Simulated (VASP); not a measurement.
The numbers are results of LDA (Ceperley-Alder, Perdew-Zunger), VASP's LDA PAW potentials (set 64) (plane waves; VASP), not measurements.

A VASP calculation is set up with these files.

### POSCAR
```
YSi2
1
    4.0249024883    -0.0000000000    -0.0000000000
   -2.0124512442     3.4856679249     0.0000000000
    0.0000000000     0.0000000000     3.8669102384
Y Si
1 2
Direct
  1.0000000000   0.0000000000   0.0000000000
  0.3333330000   0.6666670000   0.5000000000
  0.6666670000   0.3333330000   0.5000000000
```

INCAR:
```
! general
SYSTEM =YSi2
PREC   =Accurate
ENCUT  =530
LREAL  =F   ! projection in real space or not
LASPH  =T   ! aspherical one-centre terms

! electronic loop
EDIFF  =1E-7   ! SCF stop (eV)
NELM   =100   ! most electronic steps
ALGO   =Normal   ! blocked Davidson
LMAXMIX=4   ! l cut-off of mixed one-centre charges

! smearing
ISMEAR =1   ! Methfessel-Paxton
SIGMA  =0.1   ! width (eV)

! ions
IBRION =6
NSW    =1   ! most ionic steps
ISIF   =3   ! ions, shape and volume
POTIM  =0.015   ! step
NFREE  =2

! output
LWAVE  =F
LCHARG =F
```

File KPOINTS:
```
Automatic
0
gamma
8 8 7
```

POTCAR, in this order: Y_sv Si (LDA.64 set). Program: vasp_std.

The run wrote:

### OUTCAR
```
 ion  position               nearest neighbor table
   1  0.000  0.000  0.000-   2 3.02   3 3.02   2 3.02   3 3.02   3 3.02   3 3.02   2 3.02   2 3.02
                             3 3.02   3 3.02   2 3.02   2 3.02
   2  0.333  0.667  0.500-   3 2.32   3 2.32   3 2.32   1 3.02   1 3.02   1 3.02   1 3.02   1 3.02
                             1 3.02
   3  0.667  0.333  0.500-   2 2.32   2 2.32   2 2.32   1 3.02   1 3.02   1 3.02   1 3.02   1 3.02
                             1 3.02
  LATTYP: Found a hexagonal cell.
 ALAT       =     4.0249024883
 C/A-ratio  =     0.9607463161
 Subroutine PRICEL returns:
 Original cell was already a primitive cell.
 Subroutine GETGRP returns: Found 24 space group operations
The static configuration has the point symmetry D_6h.
The dynamic configuration has the point symmetry D_6h.
 Subroutine INISYM returns: Found 24 space group operations
 Subroutine IBZKPT returns following result:
 Found     40 irreducible k-points:

 Following reciprocal coordinates:
            Coordinates               Weight
  0.000000  0.000000  0.000000      1.000000
  0.125000 -0.000000  0.000000      6.000000
  0.250000 -0.000000  0.000000      6.000000
  0.375000 -0.000000  0.000000      6.000000
  0.500000 -0.000000  0.000000      3.000000
  0.125000  0.125000  0.000000      6.000000
  0.250000  0.125000  0.000000     12.000000
  0.375000  0.125000  0.000000     12.000000
  0.250000  0.250000  0.000000      6.000000
  0.375000  0.250000  0.000000      6.000000
  0.000000  0.000000  0.142857      2.000000
  0.125000 -0.000000  0.142857     12.000000
  0.250000 -0.000000  0.142857     12.000000
  0.375000 -0.000000  0.142857     12.000000
  0.500000 -0.000000  0.142857      6.000000
  0.125000  0.125000  0.142857     12.000000
  0.250000  0.125000  0.142857     24.000000
  0.375000  0.125000  0.142857     24.000000
  0.250000  0.250000  0.142857     12.000000
...
```

**OSZICAR**
```
...
DAV:   8    -0.207184458122E+02    0.40121E-05   -0.22858E-08  2937   0.112E-03    0.494E-04
DAV:   9    -0.207184458025E+02    0.96952E-08   -0.54810E-09  2652   0.515E-04
  12 F= -.20718446E+02 E0= -.20718951E+02  d E =0.151471E-02
       N       E                     dE             d eps       ncg     rms          rms(c)
DAV:   1    -0.207625515705E+02   -0.44106E-01   -0.13011E+00  3794   0.842E+00    0.150E+00
DAV:   2    -0.207311147636E+02    0.31437E-01   -0.50314E-02  4424   0.168E+00    0.733E-01
DAV:   3    -0.207183909036E+02    0.12724E-01   -0.33558E-02  4432   0.143E+00    0.101E-01
DAV:   4    -0.207184619363E+02   -0.71033E-04   -0.12259E-03  4194   0.271E-01    0.836E-02
DAV:   5    -0.207184563546E+02    0.55817E-05   -0.17224E-05  5071   0.320E-02    0.552E-02
DAV:   6    -0.207184457214E+02    0.10633E-04   -0.58064E-06  4302   0.175E-02    0.821E-03
DAV:   7    -0.207184456666E+02    0.54764E-07   -0.25910E-07  4169   0.390E-03
  13 F= -.20718446E+02 E0= -.20718951E+02  d E =0.151472E-02
       N       E                     dE             d eps       ncg     rms          rms(c)
DAV:   1    -0.207257093974E+02   -0.72637E-02   -0.84697E-01  2209   0.807E+00    0.599E-01
DAV:   2    -0.207236760857E+02    0.20333E-02   -0.44094E-02  2984   0.167E+00    0.348E-01
DAV:   3    -0.207201484290E+02    0.35277E-02   -0.63402E-03  2849   0.644E-01    0.891E-02
DAV:   4    -0.207200683172E+02    0.80112E-04   -0.12864E-03  3017   0.290E-01    0.240E-02
DAV:   5    -0.207201154184E+02   -0.47101E-04   -0.65490E-05  2764   0.711E-02    0.992E-03
DAV:   6    -0.207201290684E+02   -0.13650E-04   -0.45224E-06  2952   0.166E-02    0.309E-03
DAV:   7    -0.207201334224E+02   -0.43541E-05   -0.41245E-07  2724   0.488E-03    0.814E-04
DAV:   8    -0.207201337900E+02   -0.36753E-06   -0.25431E-08  1892   0.171E-03    0.259E-04
DAV:   9    -0.207201337877E+02    0.22555E-08   -0.47755E-09  1697   0.611E-04
  14 F= -.20720134E+02 E0= -.20720745E+02  d E =0.183275E-02
       N       E                     dE             d eps       ncg     rms          rms(c)
DAV:   1    -0.207131109817E+02    0.70228E-02   -0.13702E+00  2184   0.106E+01    0.539E-01
DAV:   2    -0.207200825254E+02   -0.69715E-02   -0.79713E-02  2844   0.200E+00    0.226E-01
DAV:   3    -0.207201377916E+02   -0.55266E-04   -0.15055E-03  2700   0.261E-01    0.104E-01
DAV:   4    -0.207201333458E+02    0.44458E-05   -0.77440E-05  2889   0.855E-02    0.269E-02
DAV:   5    -0.207201339815E+02   -0.63568E-06   -0.97405E-06  2744   0.240E-02    0.644E-03
DAV:   6    -0.207201337837E+02    0.19786E-06   -0.11175E-06  2919   0.106E-02    0.193E-03
DAV:   7    -0.207201337901E+02   -0.64024E-08   -0.15635E-07  2580   0.338E-03
  15 F= -.20720134E+02 E0= -.20720745E+02  d E =0.183275E-02
       N       E                     dE             d eps       ncg     rms          rms(c)
DAV:   1    -0.207154390458E+02    0.46947E-02   -0.87388E-01  1040   0.875E+00    0.366E-01
DAV:   2    -0.207196016161E+02   -0.41626E-02   -0.45965E-02  1300   0.161E+00    0.205E-01
DAV:   3    -0.207196178864E+02   -0.16270E-04   -0.77954E-04  1275   0.201E-01    0.976E-02
DAV:   4    -0.207196026565E+02    0.15230E-04   -0.59958E-05  1330   0.723E-02    0.196E-02
DAV:   5    -0.207195997037E+02    0.29528E-05   -0.81078E-06  1325   0.250E-02    0.443E-03
DAV:   6    -0.207195991377E+02    0.56597E-06   -0.10551E-06  1380   0.953E-03    0.170E-03
DAV:   7    -0.207195989095E+02    0.22822E-06   -0.99356E-08   853   0.275E-03    0.307E-04
DAV:   8    -0.207195988477E+02    0.61843E-07   -0.15622E-08   810   0.103E-03
  16 F= -.20719599E+02 E0= -.20720216E+02  d E =0.185116E-02
       N       E                     dE             d eps       ncg     rms          rms(c)
DAV:   1    -0.207109386918E+02    0.86602E-02   -0.17546E+00  1040   0.122E+01    0.734E-01
DAV:   2    -0.207195482806E+02   -0.86096E-02   -0.10066E-01  1315   0.229E+00    0.320E-01
DAV:   3    -0.207196085822E+02   -0.60302E-04   -0.20490E-03  1245   0.304E-01    0.153E-01
DAV:   4    -0.207195989046E+02    0.96776E-05   -0.11015E-04  1360   0.986E-02    0.405E-02
DAV:   5    -0.207195991355E+02   -0.23094E-06   -0.15131E-05  1265   0.288E-02    0.802E-03
DAV:   6    -0.207195988135E+02    0.32195E-06   -0.17148E-06  1395   0.128E-02    0.305E-03
DAV:   7    -0.207195988210E+02   -0.74226E-08   -0.24590E-07  1165   0.436E-03
  17 F= -.20719599E+02 E0= -.20720216E+02  d E =0.185117E-02
       N       E                     dE             d eps       ncg     rms          rms(c)
DAV:   1    -0.207169438338E+02    0.26550E-02   -0.50186E-01  3536   0.652E+00    0.313E-01
DAV:   2    -0.207194232615E+02   -0.24794E-02   -0.27241E-02  4666   0.120E+00    0.179E-01
DAV:   3    -0.207193307306E+02    0.92531E-04   -0.59660E-04  4780   0.177E-01    0.365E-02
DAV:   4    -0.207193297840E+02    0.94658E-06   -0.63436E-05  4867   0.586E-02    0.175E-02
DAV:   5    -0.207193269410E+02    0.28430E-05   -0.69941E-06  5182   0.203E-02    0.410E-03
DAV:   6    -0.207193265867E+02    0.35432E-06   -0.18541E-06  4729   0.929E-03    0.881E-04
DAV:   7    -0.207193265681E+02    0.18568E-07   -0.18489E-07  3885   0.312E-03
  18 F= -.20719327E+02 E0= -.20719897E+02  d E =0.171211E-02
       N       E                     dE             d eps       ncg     rms          rms(c)
DAV:   1    -0.207198083434E+02   -0.48176E-03   -0.13474E-01  3576   0.187E+00    0.333E-01
DAV:   2    -0.207195011541E+02    0.30719E-03   -0.54864E-03  4816   0.472E-01    0.149E-01
DAV:   3    -0.207193235563E+02    0.17760E-03   -0.78211E-04  4391   0.159E-01    0.322E-02
DAV:   4    -0.207193266319E+02   -0.30756E-05   -0.73768E-05  4676   0.524E-02    0.239E-02
DAV:   5    -0.207193255709E+02    0.10610E-05   -0.21171E-06  4606   0.111E-02    0.425E-03
DAV:   6    -0.207193252817E+02    0.28917E-06   -0.12173E-06  4671   0.651E-03    0.942E-04
DAV:   7    -0.207193252910E+02   -0.92791E-08   -0.11682E-07  3478   0.242E-03
  19 F= -.20719325E+02 E0= -.20719896E+02  d E =0.171196E-02
       N       E                     dE             d eps       ncg     rms          rms(c)
DAV:   1    -0.207219908873E+02   -0.26656E-02   -0.11414E-01  1430   0.182E+00    0.223E-01
DAV:   2    -0.207216526837E+02    0.33820E-03   -0.41728E-03  1965   0.419E-01    0.112E-01
DAV:   3    -0.207208639113E+02    0.78877E-03   -0.20809E-04  1800   0.933E-02    0.304E-02
DAV:   4    -0.207205509438E+02    0.31297E-03   -0.51579E-05  1950   0.411E-02    0.863E-03
DAV:   5    -0.207203737113E+02    0.17723E-03   -0.12154E-05  1870   0.226E-02    0.338E-03
DAV:   6    -0.207203380256E+02    0.35686E-04   -0.19012E-06  1940   0.916E-03    0.144E-03
DAV:   7    -0.207203184534E+02    0.19572E-04   -0.20572E-07  1428   0.333E-03    0.448E-04
DAV:   8    -0.207203185888E+02   -0.13542E-06   -0.35651E-08  1125   0.137E-03    0.183E-04
DAV:   9    -0.207203188075E+02   -0.21876E-06   -0.61964E-09  1060   0.586E-04    0.411E-05
DAV:  10    -0.207203189623E+02   -0.15477E-06   -0.15007E-09   980   0.281E-04    0.263E-05
DAV:  11    -0.207203190350E+02   -0.72716E-07   -0.42659E-10   950   0.140E-04
  20 F= -.20720319E+02 E0= -.20720922E+02  d E =0.180932E-02
       N       E                     dE             d eps       ncg     rms          rms(c)
DAV:   1    -0.207198848141E+02    0.43415E-03   -0.19506E-01  1440   0.232E+00    0.363E-01
DAV:   2    -0.207204058421E+02   -0.52103E-03   -0.71342E-03  1965   0.569E-01    0.159E-01
DAV:   3    -0.207203173425E+02    0.88500E-04   -0.29249E-04  1660   0.120E-01    0.431E-02
DAV:   4    -0.207203197950E+02   -0.24525E-05   -0.38442E-05  1905   0.379E-02    0.157E-02
DAV:   5    -0.207203191272E+02    0.66774E-06   -0.27377E-06  1763   0.143E-02    0.262E-03
DAV:   6    -0.207203190999E+02    0.27383E-07   -0.40714E-07  1870   0.437E-03
  21 F= -.20720319E+02 E0= -.20720922E+02  d E =0.180939E-02
```

### OUTCAR
```
------------------------ aborting loop because EDIFF is reached ----------------------------------------
  FORCE on cell =-STRESS in cart. coord.  units (eV):
  Direction    XX          YY          ZZ          XY          YZ          ZX
  --------------------------------------------------------------------------------------
  Total        0.0043520      0.0043520     -0.0052316     -0.0000000      0.0000000     -0.0000000
  in kB        0.1285280      0.1285280     -0.1545038     -0.0000000      0.0000000     -0.0000000
  external PRESSURE =       0.0341841 kB  Pullay stress =       0.0000000 kB
  volume of cell :       54.25
      direct lattice vectors                 reciprocal lattice vectors
     4.024902488  0.000000000  0.000000000     0.248453224  0.143444531  0.000000000
    -2.012451244  3.485667925  0.000000000     0.000000000  0.286889062  0.000000000
     0.000000000  0.000000000  3.866910238     0.000000000  0.000000000  0.258604399
 POSITION                                       TOTAL-FORCE (eV/Angst)
 -----------------------------------------------------------------------------------
      0.00000      0.00000      0.00000         0.000000      0.000000     -0.069559
     -0.00000      2.32378      1.91846         0.000000     -0.000000      0.042935
      2.01245      1.16189      1.93346        -0.000000      0.000000      0.026624
 -----------------------------------------------------------------------------------
    total drift:                                0.000000      0.000000     -0.000186
  FREE ENERGIE OF THE ION-ELECTRON SYSTEM (eV)
  ---------------------------------------------------
  free  energy   TOTEN  =       -20.7203190999 eV

  energy  without entropy=      -20.7221284881  energy(sigma->0) =      -20.72092223

   1 f  =   13.575738 THz    85.298877 2PiTHz  452.837875 cm-1    56.144716 meV
             X         Y         Z           dx          dy          dz
      0.000000  0.000000  0.000000     0.000000    0.000000    0.000000
     -0.000002  2.323780  1.933455    -0.000145    0.707107   -0.000000
      2.012453  1.161888  1.933455     0.000145   -0.707107    0.000000

   2 f  =   13.575737 THz    85.298874 2PiTHz  452.837859 cm-1    56.144714 meV
             X         Y         Z           dx          dy          dz
      0.000000  0.000000  0.000000    -0.000000   -0.000000    0.000000
     -0.000002  2.323780  1.933455     0.707107    0.000145    0.000000
      2.012453  1.161888  1.933455    -0.707107   -0.000145   -0.000000

   3 f  =    8.113718 THz    50.979996 2PiTHz  270.644513 cm-1    33.555628 meV
             X         Y         Z           dx          dy          dz
      0.000000  0.000000  0.000000    -0.000000    0.000000    0.622084
     -0.000002  2.323780  1.933455     0.000000   -0.000000   -0.553629
      2.012453  1.161888  1.933455     0.000000   -0.000000   -0.553629

   4 f  =    5.657846 THz    35.549294 2PiTHz  188.725426 cm-1    23.398960 meV
             X         Y         Z           dx          dy          dz
      0.000000  0.000000  0.000000     0.000127   -0.622634   -0.000000
     -0.000002  2.323780  1.933455    -0.000113    0.553320   -0.000000
      2.012453  1.161888  1.933455    -0.000113    0.553320   -0.000000

   5 f  =    5.657846 THz    35.549293 2PiTHz  188.725419 cm-1    23.398959 meV
             X         Y         Z           dx          dy          dz
      0.000000  0.000000  0.000000    -0.622634   -0.000127   -0.000000
     -0.000002  2.323780  1.933455     0.553320    0.000113   -0.000000
      2.012453  1.161888  1.933455     0.553320    0.000113    0.000000

   6 f  =    3.077104 THz    19.334014 2PiTHz  102.641136 cm-1    12.725873 meV
             X         Y         Z           dx          dy          dz
      0.000000  0.000000  0.000000    -0.000000    0.000000    0.000000
     -0.000002  2.323780  1.933455    -0.000000    0.000000    0.707107
      2.012453  1.161888  1.933455    -0.000000    0.000000   -0.707107

   7 f/i=    0.001563 THz     0.009819 2PiTHz    0.052125 cm-1     0.006463 meV
             X         Y         Z           dx          dy          dz
      0.000000  0.000000  0.000000    -0.000000   -0.000000    0.782950
     -0.000002  2.323780  1.933455    -0.000000   -0.000000    0.439880
      2.012453  1.161888  1.933455    -0.000000   -0.000000    0.439880

   8 f/i=    0.002883 THz     0.018116 2PiTHz    0.096172 cm-1     0.011924 meV
             X         Y         Z           dx          dy          dz
      0.000000  0.000000  0.000000    -0.782458   -0.009274   -0.000000
     -0.000002  2.323780  1.933455    -0.440238   -0.005218   -0.000000
      2.012453  1.161888  1.933455    -0.440238   -0.005218   -0.000000

   9 f/i=    0.002883 THz     0.018116 2PiTHz    0.096172 cm-1     0.011924 meV
             X         Y         Z           dx          dy          dz
      0.000000  0.000000  0.000000     0.009274   -0.782458   -0.000000
     -0.000002  2.323780  1.933455     0.005218   -0.440238   -0.000000
      2.012453  1.161888  1.933455     0.005218   -0.440238   -0.000000

 ELASTIC MODULI CONTR FROM IONIC RELAXATION (kBar)
 Direction    XX          YY          ZZ          XY          YZ          ZX
 --------------------------------------------------------------------------------
 XX        -195.9122    195.9122      0.0000      0.0000      0.0000     -0.0000
 YY         195.9122   -195.9123     -0.0000      0.0000      0.0000      0.0000
 ZZ           0.0000     -0.0000     -0.0000     -0.0000      0.0000      0.0000
 XY           0.0000      0.0000     -0.0000   -195.9122      0.0000      0.0000
 YZ           0.0000      0.0000      0.0000      0.0000      0.0000      0.0000
 ZX          -0.0000      0.0000      0.0000      0.0000      0.0000     -0.0000
 --------------------------------------------------------------------------------

 TOTAL ELASTIC MODULI (kBar)
 Direction    XX          YY          ZZ          XY          YZ          ZX
 --------------------------------------------------------------------------------
 XX        1105.8023   1300.8849    606.1691     -0.0000      0.0000      0.0000
 YY        1300.8849   1105.8025    606.1691     -0.0000      0.0000      0.0000
 ZZ         606.1691    606.1691   1499.8802     -0.0000      0.0000      0.0000
 XY          -0.0000     -0.0000     -0.0000    -97.5412      0.0000     -0.0000
 YZ           0.0000     -0.0000      0.0000      0.0000    572.7937     -0.0000
 ZX           0.0000      0.0000      0.0000     -0.0000     -0.0000    572.7938
 --------------------------------------------------------------------------------
```
(Selected blocks of OUTCAR.)

Finite-difference elastic constants of metals are sensitive to mesh and smearing; shear constants can be off by tens of GPa. Here C11 comes out below C12 and the XY shear modulus is negative (-98 kBar), so in this run the cell is unstable against in-plane shear and is held only by its symmetry. The value is small enough that a denser mesh or another smearing could change its sign.

The structure comes from a computed database's YSi2 entry (P6/mmm); how it stands against other phases isn't given here. It was relaxed first, which changed the volume by -5 %. The electron count is odd and the run is not spin-polarised, which forces a metal.
